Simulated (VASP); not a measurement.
# Ga2AsN (R3m) in VASP: further runs

The runs below take Ga2AsN through single point, with PBEsol, LDA.

Everything below comes from runs of VASP 6.6.1. Logs are shortened: lines on timing, memory, paths and dates and some standing lists are left out, and cuts for length are marked.

## 1. The cell of the first run

Symmetry: R3m, No. 160, trigonal system. Conventional cell: a = 3.593 Å, b = 3.593 Å, c = 17.950 Å, α = 90.00°, β = 90.00°, γ = 120.00°. N (site symmetry 3m) has 4 Ga at 1.95 to 2.14 Å within 2.6 Å. As (site symmetry 3m) has 4 Ga at 2.33 to 2.44 Å within 3.1 Å. Ga (site symmetry 3m) has 3 N at 2.14 Å and 1 As at 2.44 Å within 2.8 Å. Within 2.6 Å of Ga (site symmetry 3m) lie 1 N at 1.95 Å and 3 As at 2.33 Å.

## 2. Single point, PBEsol

Contents of INCAR:

```
ALGO = Normal ; EDIFF = 1E-6
ENCUT = 600 ; GGA = PS
GGA_COMPAT = False ; ISIF = 2
ISMEAR = -1 ; ISYM = 0
LASPH = True ; LCHARG = False
LREAL = False ; LWAVE = False
NBANDS = 26 ; NELM = 120
PREC = Accurate ; SIGMA = 0.02
```

Contents of KPOINTS:

```
k-points
0
Gamma
  8 8 1
```

Contents of POSCAR:

```
Ga2AsN
1.0
    1.7964273745      1.0371678282      5.9832816445
   -1.7964273745      1.0371678282      5.9832816445
    0.0000000000     -2.0743356565      5.9832816445
N As Ga
1 1 2
Direct
    0.0008591724      0.0008591724      0.0008591724
    0.5019512133      0.5019512133      0.5019512133
    0.6378321106      0.6378321106      0.6378321106
    0.1093575037      0.1093575037      0.1093575037
```

Potentials or basis: VASP PAW PBE potentials, release 64 (N, As, Ga_d).

Started as:

```bash
$ cat potpaw_PBE.64/N/POTCAR potpaw_PBE.64/As/POTCAR potpaw_PBE.64/Ga_d/POTCAR > POTCAR
$ mpirun -np 1 vasp_std > vasp.out
```

OUTCAR:

```text
EDIFF = 1E-6
   ENCUT = 600
   GGA = PS
   ISIF = 2
   ISMEAR = -1
   ISYM = 0
   LASPH = True
   LREAL = False
   NELM = 120
   PREC = Accurate

 ion  position               nearest neighbor table
   1  0.001  0.001  0.001-   4 1.95   3 2.14   3 2.14   3 2.14
   2  0.502  0.502  0.502-   4 2.33   4 2.33   4 2.33   3 2.44
   3  0.638  0.638  0.638-   1 2.14   1 2.14   1 2.14   2 2.44
   4  0.109  0.109  0.109-   1 1.95   2 2.33   2 2.33   2 2.33

IMPORTANT INFORMATION: All symmetrisations will be switched off!
NOSYMM: (Re-)initialisation of all symmetry stuff for point group C_1.

----------------------------------------------------------------------------------------

                                     Primitive cell

  volume of cell :      66.8882

  direct lattice vectors                    reciprocal lattice vectors
     1.796427374  1.037167828  5.983281644     0.278330205  0.160694019  0.055710788
    -1.796427374  1.037167828  5.983281644    -0.278330205  0.160694019  0.055710788
     0.000000000 -2.074335657  5.983281644     0.000000000 -0.321388038  0.055710788

  length of vectors
     6.332655656  6.332655656  6.332655656     0.326180874  0.326180874  0.326180874

  position of ions in fractional coordinates (direct lattice)
     0.000859172  0.000859172  0.000859172
     0.501951213  0.501951213  0.501951213
     0.637832111  0.637832111  0.637832111
     0.109357504  0.109357504  0.109357504

  ion indices of the primitive-cell ions
   primitive index   ion index
                 1           1
                 2           2
                 3           3
                 4           4

----------------------------------------------------------------------------------------

 KPOINTS: k-points

Automatic generation of k-mesh.
 Grid dimensions read from file:
 generate k-points for:    8    8    1

 Generating k-lattice:

  Cartesian coordinates                     Fractional coordinates (reciprocal lattice)
     0.034791276  0.020086752  0.006963848     0.125000000 -0.000000000  0.000000000
    -0.034791276  0.020086752  0.006963848    -0.000000000  0.125000000  0.000000000
     0.000000000 -0.321388038  0.055710788     0.000000000  0.000000000  1.000000000

  Length of vectors
     0.040772609  0.040772609  0.326180874

  Shift w.r.t. Gamma in fractional coordinates (k-lattice)
     0.000000000  0.000000000  0.000000000

 -----------------------------------------------------------------------------
|                                                                             |
|           W    W    AA    RRRRR   N    N  II  N    N   GGGG   !!!           |
|           W    W   A  A   R    R  NN   N  II  NN   N  G    G  !!!           |
|           W    W  A    A  R    R  N N  N  II  N N  N  G       !!!           |
|           W WW W  AAAAAA  RRRRR   N  N N  II  N  N N  G  GGG   !            |
|           WW  WW  A    A  R   R   N   NN  II  N   NN  G    G                |
|           W    W  A    A  R    R  N    N  II  N    N   GGGG   !!!           |
|                                                                             |
|     Your reciprocal lattice and k-lattice belong to different lattice       |
|     classes:                                                                |
|                                                                             |
|        The reciprocal lattice is rhombohedral (trigonal),                   |
|        whereas your k-lattice is base-centered monoclinic.                  |
|                                                                             |
|     Results are often still useful ...                                      |
|                                                                             |
 -----------------------------------------------------------------------------

 WARNING: IBZKPT: internal override: KBLOWUP is changed to .FALSE.
      ... skipping the blow-up phase ...

 Subroutine IBZKPT returns following result:
 ===========================================

 Found     34 irreducible k-points:

 Following reciprocal coordinates:
            Coordinates               Weight
  0.000000  0.000000  0.000000      1.000000
  0.125000  0.000000 -0.000000      2.000000
  0.250000  0.000000 -0.000000      2.000000
  0.375000  0.000000  0.000000      2.000000
  0.500000  0.000000 -0.000000      1.000000
  0.000000  0.125000 -0.000000      2.000000
[... 16 lines left out ...]
  0.125000  0.375000  0.000000      2.000000
  0.250000  0.375000  0.000000      2.000000
 [... further k-points ...]
   k-points           NKPTS =     34   k-points in BZ     NKDIM =     34   number of bands    NBANDS=     26
   number of dos      NEDOS =    301   number of ions     NIONS =      4
   total plane-waves  NPLWV = 157464
   dimension x,y,z NGX =    54 NGY =   54 NGZ =   54
   dimension x,y,z NGXF=   108 NGYF=  108 NGZF=  108
   ions per type =               1   1   2
   NGX,Y,Z   is equivalent  to a cutoff of  14.18, 14.18, 14.18 a.u.
   NGXF,Y,Z  is equivalent  to a cutoff of  28.35, 28.35, 28.35 a.u.
 SYSTEM =  unknown system
   PREC   = accura    normal or accurate (medium, high low for compatibility)
   ISTART =      0    job   : 0-new  1-cont  2-samecut
   ICHARG =      2    charge: 1-file 2-atom 10-const
   ISPIN  =      1    spin polarized calculation?
   LNONCOLLINEAR =      F non collinear calculations
   LSORBIT =      F    spin-orbit coupling
   LASPH  =      T    aspherical Exc in radial PAW
   ENCUT  =  600.0 eV  44.10 Ry    6.64 a.u.  12.65 12.65 12.65*2*pi/ulx,y,z
   NELM   =    120;   NELMIN=  2; NELMDL= -5     # of ELM steps
   EDIFF  = 0.1E-05   stopping-criterion for ELM
   LREAL  =      F    real-space projection
   EDIFFG = 0.1E-04   stopping-criterion for IOM
   NSW    =      0    number of steps for IOM
   IBRION =     -1    ionic relax: 0-MD 1-quasi-New 2-CG
   NFREE  =      0    steps in history (QN), initial steepest desc. (CG)
   ISIF   =      2    stress and relaxation
   ISYM   =      0    0-nonsym 1-usesym 2-fastsym
   POTIM  = 0.5000    time-step for ionic-motion
   TEBEG  =    0.0;   TEEND  =   0.0 temperature during run
   PSTRESS=    0.0 pullay stress
   NELECT =      36.0000    total number of electrons
   NUPDOWN=      -1.0000    fix difference up-down
   EMIN   =  10.00;   EMAX   =-10.00  energy-range for DOS
   EFERMI =   0.00;   METHOD = LEGACY
   ISMEAR =    -1;   SIGMA  =   0.02  broadening in eV -4-tet -1-fermi 0-gaus
   EFERMI_NEDOS =   21; number of points for ismear=-14 and -15
   IALGO  =     38    algorithm
   IMIX   =      4    mixing-type and parameters
     AMIX     =   0.40;   BMIX     =  1.00
     AMIX_MAG =   1.60;   BMIX_MAG =  1.00
  volume/ion in A,a.u.               =      16.72       112.85
  Fermi-wavevector in a.u.,A,eV,Ry     =   1.331657  2.516468 24.127370  1.773312
  Thomas-Fermi vector in A             =   2.460652
   LORBIT       =      0    0 simple, 1 ext, 2 COOP (PROOUT), +10 PAW based schemes
   GGA     = PS    functional components
   LHFCALC =     F    Hartree Fock is set to
   AEXX    =    0.0000 exact exchange contribution
   IVDW    =     0    specifies the selected vdW correction
   LEPSILON=     F    determine dielectric tensor
   LRPA    =     F    only Hartree local field effects (RPA)
 non-spin polarized calculation
  energy-cutoff  :      600.00
  volume of cell :       66.89
 maximum number of plane-waves:      2243
 NGX is ok and might be reduce to    54
   NGX = 25   NGY = 25   NGZ = 25

 number of electron      36.0000005 magnetization

 Free energy of the ion-electron system (eV)
  ---------------------------------------------------
  ext. energy  EPLUGINS =         0.00000000
  ---------------------------------------------------
  free energy    TOTEN  =       -20.89233990 eV

  energy without entropy =      -20.88957810  energy(sigma->0) =      -20.89095900

 E-fermi :   5.0689     XC(G=0): -10.6617

 val. band max:        5.0273818267   @ k =   0.0000   0.1250  -0.0000
 cond. band min:       5.0814609680   @ k =   0.0000   0.1250  -0.0000
 fundamental gap:      0.0540791413
 Fermi energy:         5.0689137259

 k-point     1 :       0.0000    0.0000    0.0000
  band No.  band energies     occupation
      1     -10.8905      2.00000
      2     -10.0189      2.00000
      3      -9.9974      2.00000
      4      -9.9963      2.00000
      5      -9.9271      2.00000
      6      -9.9241      2.00000
[... 18 lines left out ...]
     25      11.2236      0.00000
     26      12.5098      0.00000

 k-point     2 :       0.1250    0.0000   -0.0000
  band No.  band energies     occupation
      1     -10.8660      2.00000
      2     -10.0515      2.00000
      3      -9.9890      2.00000
      4      -9.9624      2.00000
      5      -9.9293      2.00000
      6      -9.9165      2.00000
[... 18 lines left out ...]
     25      11.6972      0.00000
     26      12.9431      0.00000

 k-point     3 :       0.2500    0.0000   -0.0000
  band No.  band energies     occupation
      1     -10.8234      2.00000
      2     -10.0706      2.00000
      3      -9.9751      2.00000
      4      -9.9739      2.00000
      5      -9.9278      2.00000
      6      -9.8962      2.00000
[... 18 lines left out ...]
     25      12.9103      0.00000
     26      13.0779      0.00000

 k-point     4 :       0.3750    0.0000    0.0000
  band No.  band energies     occupation
      1     -10.7995      2.00000
      2     -10.0817      2.00000
      3      -9.9948      2.00000
      4      -9.9645      2.00000
      5      -9.9378      2.00000
      6      -9.8734      2.00000
[... 18 lines left out ...]
     25      12.9604      0.00000
     26      13.9850      0.00000
[... 496 lines left out ...]
      1     -10.7995      2.00000
      2     -10.0817      2.00000
      3      -9.9948      2.00000
      4      -9.9645      2.00000
      5      -9.9378      2.00000
      6      -9.8734      2.00000
[... 18 lines left out ...]
     25      12.9604      0.00000
     26      13.9881      0.00000

 k-point    23 :       0.1250    0.3750    0.0000
  band No.  band energies     occupation
      1     -10.8037      2.00000
      2     -10.0796      2.00000
      3      -9.9874      2.00000
      4      -9.9675      2.00000
      5      -9.9270      2.00000
      6      -9.8888      2.00000
[... 18 lines left out ...]
     25      13.1267      0.00000
     26      13.6672      0.00000

 k-point    24 :       0.2500    0.3750    0.0000
  band No.  band energies     occupation
      1     -10.8046      2.00000
      2     -10.0901      2.00000
      3      -9.9837      2.00000
      4      -9.9653      2.00000
      5      -9.9308      2.00000
      6      -9.8879      2.00000
[... 18 lines left out ...]
     25      13.0910      0.00000
     26      14.2280      0.00000

 [... further k-points ...]

------------------------ aborting loop because EDIFF is reached ----------------------------------------

  FORCE on cell =-STRESS in cart. coord.  units (eV):
  Direction    XX          YY          ZZ          XY          YZ          ZX
  --------------------------------------------------------------------------------------
  -------------------------------------------------------------------------------------
  Total        1.3465434     -0.0992081     -1.0995981      0.0000013      0.3142970      0.0000078
  in kB       32.2538485     -2.3763391    -26.3387497      0.0000318      7.5283781      0.0001878
  external PRESSURE =       1.1795866 kB  Pullay stress =       0.0000000 kB

 VOLUME and BASIS-vectors are now :
 -----------------------------------------------------------------------------
  energy-cutoff  :      600.00
  volume of cell :       66.89
      direct lattice vectors                 reciprocal lattice vectors
     1.796427374  1.037167828  5.983281644     0.278330205  0.160694019  0.055710788
    -1.796427374  1.037167828  5.983281644    -0.278330205  0.160694019  0.055710788
     0.000000000 -2.074335657  5.983281644     0.000000000 -0.321388038  0.055710788

 POSITION                                       TOTAL-FORCE (eV/Angst)
 -----------------------------------------------------------------------------------
      0.00000     -0.00000      0.01542         0.000004     -0.234546      0.091461
      0.00000     -0.00000      9.00995         0.000010     -0.016942      0.599681
      0.00000     -0.00000     11.44899         0.000009      0.089566      0.394388
      0.00000     -0.00000      1.96295        -0.000023      0.161921     -1.085529
 -----------------------------------------------------------------------------------
    total drift:                               -0.000036      0.000045     -0.000129

  FREE ENERGIE OF THE ION-ELECTRON SYSTEM (eV)
  ---------------------------------------------------
  free  energy   TOTEN  =       -20.8923398959 eV

  energy  without entropy=      -20.8895781002  energy(sigma->0) =      -20.89095900
```

It took 5.9 min on 1 thread of Intel Xeon 8481C, shared host; peak memory 0.41 GiB.

What came out:

| Quantity | Value |
| --- | --- |
| Free energy | -20.8923 eV |
| Pressure | 0.1 GPa |
| Largest force | 1.098 eV/Å |
| Band gap on the k mesh | zero (bands 18 and 19 overlap by 0.43 eV) |

Forces in eV/Å, atoms in the order of the input:
```
N    0.000 -0.235  0.091
As   0.000 -0.017  0.600
Ga   0.000  0.090  0.394
Ga   0.000  0.162 -1.086
```

Stress tensor (GPa, compression positive):
```
 3.23  0.00  0.00
 0.00 -0.24  0.75
 0.00  0.75 -2.63
```

Levels at points of the mesh, in eV from the Fermi level:
```tsv
k point	band 14	band 15	band 16	band 17	band 18	band 19	band 20	band 21	band 22	band 23
(0.00, 0.00, 0.00)	-2.51	-2.48	-1.45	-1.17	0.44	0.47	3.53	5.24	5.24	5.37
(0.50, 0.00, 0.00)	-6.46	-4.19	-3.95	-3.45	-1.63	1.89	3.17	3.33	4.58	6.80
(0.00, 0.50, 0.00)	-6.46	-4.19	-3.95	-3.45	-1.63	1.89	3.17	3.33	4.58	6.80
(0.50, 0.50, 0.00)	-7.22	-3.67	-3.59	-1.83	-1.24	0.59	1.77	2.36	5.51	5.77
```

Caveat: the k points lie up to 1.01 Å⁻¹ apart, too coarse for converged energies, forces and pressures; semilocal functionals underestimate gaps, and a narrow one can read as zero; the PAW data sets were made with another functional, which shifts forces and pressure a little.

## 3. Single point, LDA

Contents of INCAR:

```
SYSTEM = Ga2AsN
ALGO = Normal
EDIFF = 1E-6
ENCUT = 600
GGA = CA
GGA_COMPAT = .False.
ISIF = 2
ISMEAR = -1
LASPH = .True.
LCHARG = .False.
LREAL = .False.
LWAVE = .False.
NBANDS = 26
NELM = 120
PREC = Accurate
SIGMA = 0.02
```

Contents of KPOINTS:

```
k-points
0
Gamma
  6 6 6
  0 0 0
```

POSCAR is that of step 2.

Potentials or basis: VASP PAW LDA potentials, release 64 (N, As, Ga_d).

Started as:

```bash
$ cat potpaw_LDA.64/N/POTCAR potpaw_LDA.64/As/POTCAR potpaw_LDA.64/Ga_d/POTCAR > POTCAR
$ mpirun -np 1 vasp_std > vasp.out
```

Wall time 2.5 min (1 thread of Intel Xeon 8481C, shared host); peak memory 0.33 GiB.

The run converged. Its results:

| Quantity | Value |
| --- | --- |
| Free energy | -22.0705 eV |
| Pressure | -2.8 GPa |
| Largest force | 0.246 eV/Å |
| Band gap on the k mesh | zero (bands 18 and 19 overlap by 0.47 eV) |

Forces in eV/Å, atoms in the order of the input:
```
N    0.000  0.000  0.033
As   0.000  0.000  0.051
Ga   0.000  0.000  0.163
Ga   0.000  0.000 -0.246
```

Stress tensor (GPa, compression positive):
```
-3.01  0.00  0.00
 0.00 -3.01  0.00
 0.00  0.00 -2.23
```

Levels at points of the mesh, in eV from the Fermi level:
```
           k point  band 15  band 16  band 17  band 18  band 19  band 20  band 21  band 22
(0.00, 0.00, 0.00)    -2.87    -1.78    -1.46     0.40     0.40     3.36     5.08     5.08
(0.50, 0.00, 0.00)    -4.50    -4.14    -3.83    -1.69     1.55     3.07     3.09     4.26
(0.50, 0.50, 0.00)    -4.00    -3.85    -2.07    -1.31     0.31     1.51     2.18     5.22
(0.50, 0.50, 0.50)    -2.83    -2.83     0.10     0.22     0.22     3.46     3.69     5.37
```

Caveat: semilocal functionals underestimate gaps, and a narrow one can read as zero.

(Continued in part 2 of 2.)

The gap in the log of VASP goes by the Fermi energy; the results here count the filled bands.